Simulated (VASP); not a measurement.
All values below come from LDA (Ceperley-Alder, Perdew-Zunger), VASP's LDA PAW potentials (set 64) (plane waves; VASP).

VASP ran on this input.

File KPOINTS:
```
k-points along high-symmetry lines
12
Line-mode
Reciprocal
  0.000000   0.000000   0.000000 ! GAMMA
  0.500000   0.500000   0.500000 ! T

  0.500000   0.500000   0.500000 ! T
  0.769824   0.230176   0.500000 ! H_2

  0.500000  -0.230176   0.230176 ! H_0
  0.500000   0.000000   0.000000 ! L

  0.500000   0.000000   0.000000 ! L
  0.000000   0.000000   0.000000 ! GAMMA

  0.000000   0.000000   0.000000 ! GAMMA
  0.365088  -0.365088  -0.000000 ! S_0

  0.634912  -0.000000   0.365088 ! S_2
  0.500000  -0.000000   0.500000 ! F

  0.500000  -0.000000   0.500000 ! F
  0.000000   0.000000   0.000000 ! GAMMA
```

**POSCAR**
```
As
3.9768250
  0.8806246283  -0.4735970047  -0.0143546887
  0.8806246283   0.4735970047  -0.0143546887
  0.6387022125   0.0000000000   0.7694538971
As
2
Direct
  0.2307309920   0.2307309920   0.2307309920
  0.7692690080   0.7692690080   0.7692690080
```

INCAR:
```
SYSTEM=As
PREC=Accurate; ENCUT=520; LREAL=.FALSE.
LASPH=.TRUE.; ICHARG=11
EDIFF=1E-7; NELM=100; ALGO=Normal
LMAXMIX=4
ISMEAR=0; SIGMA=0.05
LWAVE=.FALSE.; LCHARG=.FALSE.; LORBIT=11
```

POTCAR, in this order: As (LDA.64 set). Program: vasp_std. Read from the step before: CHGCAR.

The resulting files:

OSZICAR:
```
       N       E                     dE             d eps       ncg     rms          rms(c)
DAV:   1     0.328013541052E+02    0.32801E+02   -0.43644E+03  1512   0.916E+02
DAV:   2    -0.706723191360E+01   -0.39869E+02   -0.38354E+02  2404   0.122E+02
DAV:   3    -0.824239436849E+01   -0.11752E+01   -0.11633E+01  1828   0.258E+01
DAV:   4    -0.824815723836E+01   -0.57629E-02   -0.57584E-02  1958   0.183E+00
DAV:   5    -0.824817673645E+01   -0.19498E-04   -0.19493E-04  1773   0.840E-02
DAV:   6    -0.824817685813E+01   -0.12169E-06   -0.12181E-06  1974   0.547E-03
DAV:   7    -0.824817685904E+01   -0.90193E-09   -0.10749E-08  1714   0.408E-04
   1 F= -.82481769E+01 E0= -.82476661E+01  d E =-.102155E-02
```

File OUTCAR:
```
 val. band max:        5.6826192957   @ k =   0.5000   0.0000  -0.0000

 cond. band min:       5.8306505717   @ k =   0.5491   0.4509   0.5000



 k-point     1 :       0.0000    0.0000    0.0000
  band No.  band energies     occupation
      1      -9.3344      2.00000
      2       0.4514      2.00000
      3       3.5782      2.00000
      4       3.8512      2.00000
      5       3.8512      2.00000
      6       8.1254      0.00000
      7       9.1318      0.00000
      8       9.1318      0.00000
      9      12.4182      0.00000

 k-point     2 :       0.0455    0.0455    0.0455
  band No.  band energies     occupation
      1      -9.3120      2.00000
      2       0.2912      2.00000
      3       3.6914      2.00000
      4       3.8539      2.00000
      5       3.8539      2.00000
      6       8.1247      0.00000
      7       9.0514      0.00000
      8       9.0514      0.00000
      9      12.4404      0.00000

 k-point     3 :       0.0909    0.0909    0.0909
  band No.  band energies     occupation
      1      -9.2451      2.00000
      2      -0.1229      2.00000
      3       3.8624      2.00000
      4       3.8624      2.00000
      5       3.9636      2.00000
      6       8.1223      0.00000
      7       8.8280      0.00000
      8       8.8280      0.00000
      9      12.5143      0.00000

 k-point     4 :       0.1364    0.1364    0.1364
  band No.  band energies     occupation
      1      -9.1348      2.00000
      2      -0.6782      2.00000
      3       3.8781      2.00000
      4       3.8781      2.00000
      5       4.2815      2.00000
      6       8.1149      0.00000
      7       8.5047      0.00000
      8       8.5047      0.00000
      9      12.2845      0.00000

 k-point     5 :       0.1818    0.1818    0.1818
  band No.  band energies     occupation
      1      -8.9828      2.00000
      2      -1.2971      2.00000
      3       3.9029      2.00000
      4       3.9029      2.00000
...
```

The density is held fixed in this step, so its total energy and stress have no physical meaning.

The crystal is As in the a7 structure. It was relaxed first. It is metallic at this level, with no gap: the "val. band max" and "cond. band min" lines give only the highest filled and lowest empty levels among the k-points of the path, not the edges of a gap.
